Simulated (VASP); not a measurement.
Computed with PBEsol GGA, VASP's PBE PAW potentials (set 64) (plane waves; VASP).

VASP ran on this input.

### INCAR
```
# general
SYSTEM   =  InS
PREC     =  Accurate
ENCUT    =  300
LREAL    =  .FALSE.
LASPH    =  .TRUE.

# electronic loop
EDIFF    =  1E-6
NELM     =  100
ALGO     =  Normal
LMAXMIX  =  4

# smearing
ISMEAR   =  0
SIGMA    =  0.01

# functional
GGA      =  PS

# ions
ISIF     =  2

# output
LWAVE    =  .FALSE.
LCHARG   =  .FALSE.
```

### KPOINTS
```
Automatic mesh
0
Gamma
3 2 4
0 0 0
```

POSCAR:
```
InS
1
    4.6128310000     0.0000000000     0.0000000000
    0.0000000000    10.4381270000     0.0000000000
    0.0000000000     0.0000000000     3.8758310000
In S
4 4
Direct
  0.3742500000   0.6193400000   0.5000000000
  0.6257500000   0.3806600000   0.5000000000
  0.8742500000   0.8806600000   0.0000000000
  0.1257500000   0.1193400000   0.0000000000
  0.5387100000   0.8450200000   0.5000000000
  0.4612900000   0.1549800000   0.5000000000
  0.0387100000   0.6549800000   0.0000000000
  0.9612900000   0.3450200000   0.0000000000
```

POTCAR, in this order: In_d S (PBE.64 set). Program: vasp_std.

The run wrote:

### OSZICAR
```
       N       E                     dE             d eps       ncg     rms          rms(c)
DAV:   1     0.678368901540E+03    0.67837E+03   -0.25500E+04  1080   0.140E+03
DAV:   2     0.636181599447E+02   -0.61475E+03   -0.60049E+03  1122   0.407E+02
DAV:   3    -0.295940399297E+02   -0.93212E+02   -0.90097E+02  1356   0.178E+02
DAV:   4    -0.348545641364E+02   -0.52605E+01   -0.52335E+01  1328   0.419E+01
DAV:   5    -0.350256735691E+02   -0.17111E+00   -0.17092E+00  1408   0.722E+00    0.149E+01
DAV:   6    -0.335987045392E+02    0.14270E+01   -0.29980E+00  1448   0.220E+01    0.921E+00
DAV:   7    -0.335698304991E+02    0.28874E-01   -0.17227E+00  1664   0.884E+00    0.209E+00
DAV:   8    -0.335377919947E+02    0.32039E-01   -0.33918E-01  1571   0.561E+00    0.206E+00
DAV:   9    -0.335390600492E+02   -0.12681E-02   -0.29758E-02  1312   0.822E-01    0.995E-01
DAV:  10    -0.335383561641E+02    0.70389E-03   -0.66839E-03  1504   0.906E-01    0.573E-01
DAV:  11    -0.335382744394E+02    0.81725E-04   -0.19298E-03  1608   0.389E-01    0.972E-02
DAV:  12    -0.335382788052E+02   -0.43657E-05   -0.15281E-04  1680   0.968E-02    0.805E-02
DAV:  13    -0.335382769790E+02    0.18262E-05   -0.94696E-06  1352   0.173E-02    0.479E-02
DAV:  14    -0.335382704211E+02    0.65579E-05   -0.33822E-05  1488   0.538E-02    0.148E-02
DAV:  15    -0.335382706642E+02   -0.24309E-06   -0.50185E-06  1056   0.126E-02
   1 F= -.33538271E+02 E0= -.33538271E+02  d E =-.676122E-44
```

OUTCAR:
```
------------------------ aborting loop because EDIFF is reached ----------------------------------------
  FORCE on cell =-STRESS in cart. coord.  units (eV):
  Direction    XX          YY          ZZ          XY          YZ          ZX
  --------------------------------------------------------------------------------------
  Total        1.8790335      3.3229840      3.2004321     -0.0000000      0.0000000      0.0000000
  in kB       16.1320720     28.5288247     27.4766795     -0.0000000      0.0000000      0.0000000
  external PRESSURE =      24.0458588 kB  Pullay stress =       0.0000000 kB
  volume of cell :      186.62
      direct lattice vectors                 reciprocal lattice vectors
     4.612831000  0.000000000  0.000000000     0.216786611  0.000000000  0.000000000
     0.000000000 10.438127000  0.000000000     0.000000000  0.095802628  0.000000000
     0.000000000  0.000000000  3.875831000     0.000000000  0.000000000  0.258009186
  FREE ENERGIE OF THE ION-ELECTRON SYSTEM (eV)
  ---------------------------------------------------
  free  energy   TOTEN  =       -33.5382706642 eV

  energy  without entropy=      -33.5382706642  energy(sigma->0) =      -33.53827066
```
(Selected blocks of OUTCAR.)

At this cut-off the stress carries a Pulay error, which pulls relaxed volumes low.

The structure comes from a computed database's InS entry (Pnnm); how it stands against other phases isn't given here. The cell was not relaxed at this level, and its volume differs by -5.9 % from the start's. The k-mesh is coarse (spacing up to 0.45 per Å, 2π included), so the numbers may not be converged in it.
